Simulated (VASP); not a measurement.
Input:

```
CELL_PARAMETERS angstrom
      5.30071     0.00000     0.00000
      0.00000     3.28764     0.00000
      0.00000     0.00000    26.56243
ATOMIC_POSITIONS crystal
  Zn 0.03282 0.00000 0.66530
  Zn 0.49683 0.50000 0.64780
  Zn 0.99972 0.50000 0.56836
  Zn 0.49483 0.00000 0.53776
  Zn 0.99483 0.00000 0.46224
  Zn 0.49972 0.50000 0.43164
  Zn 0.99683 0.50000 0.35220
  Zn 0.53282 0.00000 0.33470
  O  0.37922 0.00000 0.67849
  O  0.87442 0.50000 0.64214
  O  0.37563 0.50000 0.57256
  O  0.87453 0.00000 0.53472
  O  0.37453 0.00000 0.46528
  O  0.87563 0.50000 0.42744
  O  0.37442 0.50000 0.35786
  O  0.87922 0.00000 0.32151
```

The numbers are results of PBE GGA, VASP's PBE PAW potentials (set 64) (plane waves; VASP), not measurements. Settings: PREC = Normal, 450 eV cut-off, 4×6×1 Γ-centred mesh, Gaussian smearing of 0.050 eV, potentials Zn O.

Problem. Estimate the energy per atom (σ→0), band gap (on the k-mesh) with the smallest direct gap where there is one.

Solution. 
```json
{
  "band gap (on the k-mesh)": "0.90 eV",
  "smallest direct gap (on the k-mesh)": "0.90 eV",
  "energy per atom (σ→0)": "-4.352 eV/atom"
}
```

Only differences to runs with the same potentials and settings are physical.

The cell is a thin slab with vacuum, built from ZnO (wurtzite): (100) face.
